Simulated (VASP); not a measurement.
These are PBE GGA, VASP's PBE PAW potentials (set 64) (plane waves; VASP) values and carry that method's errors.

The input files of a VASP run:

KPOINTS:
```
Automatic
0
Gamma
  5 5 1
0 0 0
```

### POSCAR
```
Sr(210) slab
7.3722060
  0.9999999592   0.0000000000   0.0000000000
  0.6666665947   0.7453559104   0.0000000000
  0.0000000000   0.0000000000   4.2052729726
Sr
12
Cartesian
  0.5814909883   0.2600506646   1.0993326361
  1.0828448747   0.4842629292   1.2853252381
  1.5834580551   0.7081439401   1.4604430613
  0.4187773391   0.1872829116   1.6426186972
  0.9173280936   0.4102415775   1.8278720626
  1.4171462662   0.6337670501   2.0100778920
  0.2495202876   0.1115888602   2.1951950806
  0.7493384603   0.3351143328   2.3774009099
  1.2478892147   0.5580729988   2.5626542753
  0.0832084987   0.0372119703   2.7448299112
  0.5838216791   0.2610929812   2.9199477345
  1.0851755655   0.4853052458   3.1059403364
```

INCAR:
```
# general
SYSTEM =Sr(210) slab
PREC   =Normal
ENCUT  =400   # plane-wave cut-off (eV)
LREAL  =.FALSE.   # projection in real space or not
LASPH  =.TRUE.

# electronic loop
EDIFF  =1E-6
NELM   =100
NELMIN =4
ALGO   =Normal
LMAXMIX=4   # l cut-off of mixed one-centre charges

# smearing
ISMEAR =1   # Methfessel-Paxton
SIGMA  =0.1   # width (eV)

# functional
GGA    =PE   # PBE

# output
LWAVE  =.FALSE.
LCHARG =.FALSE.
LORBIT =11
LVHAR  =.TRUE.

# other
LDIPOL =.TRUE.
IDIPOL =3
DIPOL  =0.5 0.5 0.5
```

POTCAR, in this order: Sr_sv (PBE.64 set). Program: vasp_std. Read from the step before: WAVECAR.

Output of the run:

File OSZICAR:
```
       N       E                     dE             d eps       ncg     rms          rms(c)
DAV:   1    -0.175397461585E+02   -0.17540E+02   -0.19728E-05  1320   0.921E-03    0.206E-02
DAV:   2    -0.175397543722E+02   -0.82137E-05   -0.10157E-04  1408   0.168E-02    0.432E-02
DAV:   3    -0.175397434281E+02    0.10944E-04   -0.36837E-05  1160   0.107E-02    0.455E-03
DAV:   4    -0.175397435335E+02   -0.10542E-06   -0.22301E-06  1152   0.269E-03
   1 F= -.17539744E+02 E0= -.17539483E+02  d E =-.782825E-03
```

File OUTCAR:
```
------------------------ aborting loop because EDIFF is reached ----------------------------------------
  FORCE on cell =-STRESS in cart. coord.  units (eV):
  Direction    XX          YY          ZZ          XY          YZ          ZX
  --------------------------------------------------------------------------------------
  Total       -0.8768323     -1.3325536     -0.0401700      0.2547561      0.0981297      0.2194249
  in kB       -1.1186053     -1.6999846     -0.0512462      0.3250012      0.1251875      0.2799279
  external PRESSURE =      -0.9566121 kB  Pullay stress =       0.0000000 kB
  volume of cell :     1255.89
      direct lattice vectors                 reciprocal lattice vectors
     7.372205699  0.000000000  0.000000000     0.135644614 -0.121324232  0.000000000
     4.914803469  5.494917315  0.000000000     0.000000000  0.181986360  0.000000000
     0.000000000  0.000000000 31.002138640     0.000000000  0.000000000  0.032255839
 POSITION                                       TOTAL-FORCE (eV/Angst)
 -----------------------------------------------------------------------------------
      4.28687      1.91715      8.10451        -0.024377     -0.010902     -0.007522
      7.98296      3.57009      9.47568        -0.010183     -0.004554      0.022311
     11.67358      5.22058     10.76669         0.013675      0.006116     -0.021108
      3.08731      1.38069     12.10972         0.015445      0.006907     -0.000639
      6.76273      3.02439     13.47545         0.008818      0.003943      0.002565
     10.44749      4.67226     14.81871        -0.003461     -0.001548     -0.008717
      1.83951      0.82266     16.18343         0.003461      0.001548      0.008717
      5.52428      2.47053     17.52669        -0.008818     -0.003943     -0.002565
      9.19970      4.11423     18.89242        -0.015445     -0.006907      0.000639
      0.61343      0.27433     20.23545        -0.013675     -0.006116      0.021108
      4.30405      1.92483     21.52646         0.010183      0.004554     -0.022311
      8.00014      3.57777     22.89763         0.024377      0.010902      0.007522
 -----------------------------------------------------------------------------------
    total drift:                                0.000000      0.000000     -0.000000
  FREE ENERGIE OF THE ION-ELECTRON SYSTEM (eV)
  ---------------------------------------------------
  free  energy   TOTEN  =       -17.5397435335 eV

  energy  without entropy=      -17.5389607084  energy(sigma->0) =      -17.53948259

 total charge

# of ion       s       p       d       tot
------------------------------------------
    1        2.086   5.678   0.091   7.854
    2        2.071   5.700   0.115   7.886
    3        2.065   5.705   0.130   7.901
    4        2.064   5.708   0.135   7.907
    5        2.065   5.707   0.133   7.905
    6        2.066   5.704   0.134   7.904
    7        2.066   5.704   0.134   7.904
    8        2.065   5.707   0.133   7.905
    9        2.064   5.708   0.135   7.907
   10        2.065   5.705   0.130   7.901
   11        2.071   5.700   0.115   7.886
   12        2.086   5.678   0.091   7.854
--------------------------------------------------
tot         24.832  68.407   1.475  94.714
```
(Selected blocks of OUTCAR.)

The cell is a thin slab with vacuum, built from Sr (fcc): (210) face.
